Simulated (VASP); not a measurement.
# A VASP study of CdSnS2 (vdW-DF): structure first, properties next

What structure does CdSnS2 take at this level, and what are its properties? The steps: rough relaxation of the start cell, full relaxation (vdW-DF), density, ELF and potential (vdW-DF), bands along the symmetry lines (vdW-DF), total and projected DOS (vdW-DF), independent-particle dielectric function (vdW-DF) and elastic tensor by finite strains (vdW-DF). The cell is invented: it takes the structure of a Materials Project entry for CdSnTe2 (space group 166 there), with some of its atoms replaced by other elements, volume scaled by an estimate. It may not be a known or stable phase.

Main program and level: VASP 6.6.1; vdW-DF; plane waves and PAW (Sn_d, Cd, S); invented cell.

## (1) Starting point

Before any relaxation, the start is as follows. It takes space group R-3m (No. 166, trigonal). Conventional cell: a = 4.208 Å, b = 4.208 Å, c = 20.010 Å, α = 90.00°, β = 90.00°, γ = 120.00°. Sn has 6 S at 3.00 Å nearest. Nearest to Cd lie 6 S at 2.90 Å. Nearest to S lie 3 Cd at 2.90 Å and 3 Sn at 3.00 Å. It derives from CdSnTe2. it takes the structure of a Materials Project entry for CdSnTe2 (space group 166 there), with some of its atoms replaced by other elements, volume scaled by an estimate. Farther neighbours and most contacts between anions are not listed.

As a file:

```
Sn Cd S
1.0
     2.10397    1.21473    6.67007
    -2.10397    1.21473    6.67007
     0.00000   -2.42945    6.67007
Sn Cd S
1 1 2
Cartesian
  0.0000 0.0000 10.0051
  0.0000 0.0000 0.0000
  0.0000 0.0000 14.9196
  0.0000 0.0000 5.0906
```

## (2) Rough relaxation of the start cell

The start is only an estimate, so a cheap relaxation brings it near a minimum before any careful run. The first vdW-DF uses revPBE exchange and tends to overestimate distances. LUSE_VDW switches on a nonlocal correlation term for dispersion.

Contents of INCAR:

```
SYSTEM = CdSnS2
PREC = Normal
ENCUT = 400
EDIFF = 1E-05
NELM = 60
ISMEAR = 0
SIGMA = 0.05
LREAL = .FALSE.
ALGO = Fast
GGA = RE
AGGAC = 0
LUSE_VDW = .TRUE.
LASPH = .TRUE.
NBANDS = 25
LORBIT = 11
LWAVE = .FALSE.
LCHARG = .FALSE.
KPAR = 2
IBRION = 2
NSW = 40
ISIF = 3
EDIFFG = -0.04
```

Contents of POSCAR:

```
CdSnS2
1.0
    2.1039680000      1.2147260000      6.6700650000
   -2.1039680000      1.2147260000      6.6700650000
    0.0000000000     -2.4294530000      6.6700650000
Sn Cd S
1 1 2
Direct
    0.5000000000      0.5000000000      0.5000000000
    0.0000000000      0.0000000000      0.0000000000
    0.7455980000      0.7455980000      0.7455980000
    0.2544020000      0.2544020000      0.2544020000
```

Contents of KPOINTS:

```
Automatic mesh
0
Gamma
5 5 5
0 0 0
```

Potentials, in the order of the species: Sn_d, Cd and S (PBE family, release 64).

The run is started by

```console
$ mpirun -np 2 vasp_std
```

Output:

```text
[banner, memory and clock lines left out]
running    2 mpi-ranks, on    1 nodes
 distrk:  each k-point on    1 cores,    2 groups
 distr:  one band on    1 cores,    1 groups

 POSCAR found type information on POSCAR SnCdS
 POSCAR found :  3 types and       4 ions
|                                                                             |
|               ----> ADVICE to this user running VASP <----                  |
|                                                                             |
|     You have switched on vdW-DFT.                                           |
|     This routine was written and supplied by Jiri Klimes. We recommend      |
|     that you carefully read and cite the following publications:            |
|       J. Klimes, D.R. Bowler, A. Michelides                                 |
|          J. Phys.: Cond Matt. 22 022201 (2010)                              |
|       J. Klimes, D.R. Bowler, A. Michelides                                 |
|          Phys. Rev. B. 83, 195131 (2011)                                    |
|     and references therein.                                                 |
|                                                                             |

|                                                                             |
|               ----> ADVICE to this user running VASP <----                  |
|                                                                             |
|     You enforced a specific xc type in the INCAR file but a different       |
|     [... a line on the potential file left out ...]
|     I HOPE YOU KNOW WHAT YOU ARE DOING!                                     |
|                                                                             |

 LDA part: xc-table for (Slater+PW92), standard interpolation
 POSCAR, INCAR and KPOINTS ok, starting setup
 FFT: planning ... GRIDC
 FFT: planning ... GRID_SOFT
 FFT: planning ... GRID
 WAVECAR not read
 entering main loop
       N       E                     dE             d eps       ncg     rms          rms(c)
DAV:   1     0.305029698389E+03    0.30503E+03   -0.16425E+04   974   0.149E+03
DAV:   2     0.275398324286E+02   -0.27749E+03   -0.27066E+03  1002   0.402E+02
DAV:   3    -0.384271801198E+01   -0.31383E+02   -0.30913E+02  1204   0.125E+02
DAV:   4    -0.482165048818E+01   -0.97893E+00   -0.97702E+00  1041   0.237E+01
DAV:   5    -0.484863938201E+01   -0.26989E-01   -0.26985E-01  1353   0.407E+00    0.741E+00
RMM:   6    -0.353546114741E+01    0.13132E+01   -0.24552E+00  1004   0.657E+00    0.599E+00
RMM:   7    -0.354717465040E+01   -0.11714E-01   -0.69611E-01   971   0.343E+00    0.351E+00
RMM:   8    -0.355412960160E+01   -0.69550E-02   -0.58677E-02  1067   0.182E+00    0.693E-01
RMM:   9    -0.355655036295E+01   -0.24208E-02   -0.22046E-02  1135   0.811E-01    0.187E-01
RMM:  10    -0.355734297618E+01   -0.79261E-03   -0.57655E-03  1308   0.414E-01    0.121E-01
RMM:  11    -0.355742027542E+01   -0.77299E-04   -0.58965E-04  1096   0.168E-01    0.456E-02
RMM:  12    -0.355748593461E+01   -0.65659E-04   -0.19219E-04   971   0.954E-02    0.388E-02
RMM:  13    -0.355747727471E+01    0.86599E-05   -0.74939E-05   929   0.616E-02
   1 F= -.35574773E+01 E0= -.35574773E+01  d E =-.355748E+01
 curvature:   0.00 expect dE= 0.000E+00 dE for cont linesearch  0.000E+00
 trial: gam= 0.00000 g(F)=  0.230E-02 g(S)=  0.108E+00 ort = 0.000E+00 (trialstep = 0.100E+01)
 search vector abs. value=  0.111E+00
 bond charge predicted
       N       E                     dE             d eps       ncg     rms          rms(c)
DAV:   1    -0.491418788962E+01   -0.13567E+01   -0.28924E+01  1159   0.568E+01    0.790E+00
RMM:   2    -0.377756140887E+01    0.11366E+01   -0.26089E+00   952   0.154E+01    0.290E+00
RMM:   3    -0.361714675495E+01    0.16041E+00   -0.55717E-01   972   0.593E+00    0.152E+00
RMM:   4    -0.360690878869E+01    0.10238E-01   -0.76641E-02  1142   0.217E+00    0.637E-01
RMM:   5    -0.360653805468E+01    0.37073E-03   -0.21400E-02  1158   0.110E+00    0.418E-01
RMM:   6    -0.360689175564E+01   -0.35370E-03   -0.48115E-03  1250   0.556E-01    0.879E-02
RMM:   7    -0.360682335633E+01    0.68399E-04   -0.10185E-03  1188   0.242E-01    0.761E-02
RMM:   8    -0.360684171181E+01   -0.18355E-04   -0.23288E-04  1329   0.108E-01    0.385E-02
RMM:   9    -0.360684239851E+01   -0.68670E-06   -0.36602E-05   797   0.415E-02
   2 F= -.36068424E+01 E0= -.36068424E+01  d E =-.493651E-01
[...]
3 F= -.36077882E+01 E0= -.36077882E+01  d E =-.503110E-01
[...]
4 F= -.36077436E+01 E0= -.36077436E+01  d E =-.502663E-01
[...]
5 F= -.36100288E+01 E0= -.36100288E+01  d E =-.228520E-02
 trial-energy change:   -0.002285  1 .order   -0.002259   -0.002654   -0.001863
 step:   3.2611(harm=  3.2611)  dis= 0.02168  next Energy=    -3.612199 (dE=-0.445E-02)
 bond charge predicted
       N       E                     dE             d eps       ncg     rms          rms(c)
DAV:   1    -0.361638900910E+01   -0.63639E-02   -0.95930E-01   969   0.612E+00    0.705E-01
RMM:   2    -0.361436006252E+01    0.20289E-02   -0.36961E-02  1064   0.142E+00    0.325E-01
RMM:   3    -0.361266745798E+01    0.16926E-02   -0.75495E-03  1121   0.606E-01    0.167E-01
RMM:   4    -0.361230455559E+01    0.36290E-03   -0.13731E-03  1113   0.286E-01    0.547E-02
RMM:   5    -0.361232833235E+01   -0.23777E-04   -0.35162E-04  1172   0.135E-01    0.262E-02
RMM:   6    -0.361233490600E+01   -0.65736E-05   -0.60200E-05   962   0.549E-02
   6 F= -.36123349E+01 E0= -.36123349E+01  d E =-.459132E-02
 curvature:  -1.61 expect dE=-0.703E-04 dE for cont linesearch -0.884E-05
 trial: gam=-0.03875 g(F)=  0.727E-05 g(S)=  0.365E-04 ort = 0.122E-03 (trialstep = 0.143E+01)
 search vector abs. value=  0.384E-04
 reached required accuracy - stopping structural energy minimisation
```

Elapsed: 6.6 min, on 2 MPI ranks of Intel Xeon 6975P-C (Granite Rapids), shared host; peak memory 0.97 GiB; 12 min of CPU time.

Lines that name or quote the potential files are left out of all logs, and their timing lines are given in words.

From OUTCAR (step 2):

```text
ion  position               nearest neighbor table
   1  0.500  0.500  0.500-   4 3.00   3 3.00   4 3.00   4 3.00   3 3.00   3 3.00
   2  0.000  0.000  0.000-   3 2.90   4 2.90   3 2.90   3 2.90   4 2.90   4 2.90
   3  0.746  0.746  0.746-   2 2.90   2 2.90   2 2.90   1 3.00   1 3.00   1 3.00
   4  0.254  0.254  0.254-   2 2.90   2 2.90   2 2.90   1 3.00   1 3.00   1 3.00

  LATTYP: Found a trigonal (rhomboedric) cell.
 ALAT       =     7.0987328238
 COS(alpha) =     0.8243101814

 Subroutine GETGRP returns: Found 12 space group operations
 (whereof 12 operations were pure point group operations)

The static configuration has the point symmetry D_3d.

 Found     19 irreducible k-points:

   k-points           NKPTS =     19   k-points in BZ     NKDIM =     19   number of bands    NBANDS=     25

   dimension x,y,z NGX =    36 NGY =   36 NGZ =   36
   dimension x,y,z NGXF=    72 NGYF=   72 NGZF=   72

   ENCUT  =  400.0 eV  29.40 Ry    5.42 a.u.  11.58 11.58 11.58*2*pi/ulx,y,z

   NELECT =      38.0000    total number of electrons

 k-points in reciprocal lattice and weights: Automatic mesh
   0.00000000  0.00000000  0.00000000       0.008
   0.20000000  0.00000000  0.00000000       0.048
   0.40000000 -0.00000000  0.00000000       0.048
   0.20000000  0.20000000  0.00000000       0.048
   0.40000000  0.20000000 -0.00000000       0.096
  -0.40000000  0.20000000  0.00000000       0.096
  -0.20000000  0.20000000  0.00000000       0.048
   0.40000000  0.40000000  0.00000000       0.048
  -0.40000000  0.40000000  0.00000000       0.048
[...]
0.40000000  0.40000000  0.40000000       0.016
  -0.40000000  0.40000000  0.40000000       0.048

 average (electrostatic) potential at core
       1-103.0684       2 -37.4888       3 -86.7890       4 -86.7890

 E-fermi :   4.5408

 k-point     1 :       0.0000    0.0000    0.0000
  band No.  band energies     occupation
    ...
     15       2.5508      2.00000
     16       2.5951      2.00000
     17       2.5951      2.00000
     18       2.9764      2.00000
     19       2.9764      2.00000
     20       5.8828      0.00000
     21       7.1268      0.00000
     22       7.1268      0.00000
     23       7.4963      0.00000
     24      11.3553      0.00000
    ...

 k-point     2 :       0.2000    0.0000    0.0000
  band No.  band energies     occupation
    ...
     15       1.3710      2.00000
     16       2.4014      2.00000
     17       2.5270      2.00000
     18       2.5830      2.00000
     19       3.9480      2.00000
     20       5.6485      0.00000
     21       7.1005      0.00000
     22       7.6327      0.00000
     23       8.3430      0.00000
     24       9.9774      0.00000
    ...

 k-point     3 :       0.4000   -0.0000    0.0000
  band No.  band energies     occupation
    ...
     15       0.5390      2.00000
     16       1.9434      2.00000
     17       2.0581      2.00000
     18       2.1365      2.00000
     19       3.3654      2.00000
     20       5.1845      0.00000
     21       7.3836      0.00000
     22       8.0385      0.00000
     23       8.8405      0.00000
     24       9.4420      0.00000
    ...

Total vdW correction in eV:      6.9383851

  Total       -0.0343640     -0.0343639     -0.0257880      0.0000000      0.0000000     -0.0000000
  in kB       -0.5668820     -0.5668818     -0.4254101      0.0000000      0.0000000     -0.0000000
  external PRESSURE =      -0.5197247 kB  Pullay stress =       0.0000000 kB

  energy-cutoff  :      400.00
  volume of cell :       97.12
      direct lattice vectors                 reciprocal lattice vectors
     2.054740686  1.186304617  6.640739985     0.243339709  0.140492264  0.050195216
    -2.054740686  1.186304617  6.640739985    -0.243339709  0.140492264  0.050195216
     0.000000000 -2.372610207  6.640739984     0.000000000 -0.280984527  0.050195196

 POSITION                                       TOTAL-FORCE (eV/Angst)
 -----------------------------------------------------------------------------------
      0.00000     -0.00000      9.96111         0.000000     -0.000000     -0.000000
      0.00000     -0.00000      0.00000        -0.000000     -0.000000     -0.000000
      0.00000     -0.00000     14.82579        -0.000000      0.000000     -0.008683
      0.00000     -0.00000      5.09643        -0.000000     -0.000000      0.008683
 -----------------------------------------------------------------------------------
    total drift:                                0.000000     -0.000000      0.000000

  FREE ENERGIE OF THE ION-ELECTRON SYSTEM (eV)
  ---------------------------------------------------
  free  energy   TOTEN  =        -3.6123349060 eV

  energy  without entropy=       -3.6123349060  energy(sigma->0) =       -3.61233491

Total vdW correction in eV:      6.9383406

 reached required accuracy - stopping structural energy minimisation

 total charge
# of ion       s       p       d       tot
------------------------------------------
    1        1.437   0.570   9.986  11.992
    2        0.380   0.206   9.583  10.168
    3        1.360   2.355   0.000   3.715
    4        1.360   2.355   0.000   3.715
--------------------------------------------------
tot          4.537   5.485  19.568  29.590

[... 3 further parts left out ...]
```

CONTCAR:

```
CdSnS2
   1.00000000000000
     2.0547406861902000    1.1863046173978691    6.6407399851148936
    -2.0547406861902000    1.1863046173978691    6.6407399851148936
     0.0000000000000000   -2.3726102069506179    6.6407399842632344
  Sn              Cd              S
     1     1     2
Direct
     0.5000000000000000    0.5000000000000000    0.5000000000000000
     0.0000000000000000    0.0000000000000000    0.0000000000000000
     0.7441836018640192    0.7441836018640192    0.7441836018643430
     0.2558163981359808    0.2558163981359808    0.2558163981356571
```

The gap is read on the k-mesh alone, so it is an upper bound where the band edges lie off the mesh. This relaxation is a rough one on cheap settings, only to bring the start near its minimum. The PAW data sets were made with PBE, which is usual practice but a small mismatch for other functionals. The run keeps the 12 symmetry operations of its start, so it cannot find a distortion of lower symmetry.

The steps of the relaxation:

```csv
step,energy less that of the first step (eV),largest force (eV/Å),pressure (GPa),volume (Å³)
1,0.0000,0.1545,-2.67,102.28
2,-0.0494,0.1356,0.52,96.09
3,-0.0503,0.1393,0.20,96.80
4,-0.0503,0.1400,-0.02,96.97
5,-0.0526,0.0989,-0.02,97.01
6,-0.0549,0.0087,-0.05,97.12
```

```
conventional cell, symmetrised  before   after  change
                         a (Å)   4.208   4.109  -2.3 %
                         b (Å)   4.208   4.109  -2.3 %
                         c (Å)  20.010  19.922  -0.4 %
              volume (Å³/atom)   25.57   24.28  -5.0 %
```

The atoms that moved most (Å, as changes of fractional coordinates times the final cell):

```
atom     dx     dy      dz  length
  S3  0.000  0.000  -0.028   0.028
  S4  0.000  0.000   0.028   0.028
```

Final coordinates:

```cif
data_structure
_symmetry_space_group_name_H-M 'P 1'
_symmetry_Int_Tables_number 1
_cell_length_a 7.0519
_cell_length_b 7.0519
_cell_length_c 7.0519
_cell_angle_alpha 33.881
_cell_angle_beta 33.881
_cell_angle_gamma 33.881
_cell_volume 97.12
loop_
_atom_site_label
_atom_site_type_symbol
_atom_site_fract_x
_atom_site_fract_y
_atom_site_fract_z
_atom_site_occupancy
Sn1 Sn 0.50000 0.50000 0.50000 1
Cd2 Cd 0.00000 0.00000 0.00000 1
S3 S 0.74418 0.74418 0.74418 1
S4 S 0.25582 0.25582 0.25582 1
```

Numbers from this step:

```yaml
electrons: 38
bands: 25
irreducible_k_points: 19
symmetry_operations: 12
free_energy_toten: -3.612 eV
fermi_energy: 4.541 eV
pressure: -0.05197 GPa
metallic: no
valence_top_at_k: -0.2, 0.2, 0
conduction_bottom_at_k: 0.4, 0, 0
least_direct_gap_at_k: 0.4, 0.4, 0.4
scf_cycles_over_all_ionic_steps: 44
gap_on_the_k_mesh: 0.9381 eV
least_direct_gap_on_the_k_mesh: 1.155 eV
```

It ends with a largest force of 0.009 eV/Å and a pressure of -0.05 GPa.

[end of part 1 of 4]

[Lines on the potential files, build, host, timing and source positions are cut from VASP's logs without a mark.]

[Logs are printed without paths, hosts, clocks, repeated set-up lines and the standing remarks that a program may print on its own settings, such as how far it seeks lower states.]

[Hosts, paths, dates, database ids (printed as entryN), source tags and the programs' standing remarks are cut or masked in the printed files.]

[A measured line is paired with the nearest computed mode of its activity, which favours agreement.]

[In band tables of VASP the shares of atoms and orbitals are scaled to a sum of 1 inside the atoms' spheres.]
